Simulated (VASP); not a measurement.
Calculation: r2SCAN meta-GGA, VASP's PBE PAW potentials (set 64) (plane waves; VASP). For the first row: Numerical set-up: 400 eV cut-off, 10×10×10 Γ-centred mesh, tetrahedra with Blöchl corrections, potentials Mo_sv Si.

| system | energy (eV/atom) |
|---|---|
| Si₂Mo (relaxed from the fluorite structure, space group Fm-3m) | -14.1338 |
| Mo (bcc) | -26.0787 |
| Si (diamond) | -8.7749 |

The fluorite cell is hypothetical: real MoSi₂ is tetragonal. The references are the elements' solids at the same level; no temperature or zero-point terms are added.

Q: What is the formation energy per atom of Si2Mo in this hypothetical fluorite structure?

A: The references average (1×(-26.0787) + 2×(-8.7749))/3 = -14.5428 eV, so the formation energy is -14.1338 − (-14.5428) = 0.409 eV/atom.
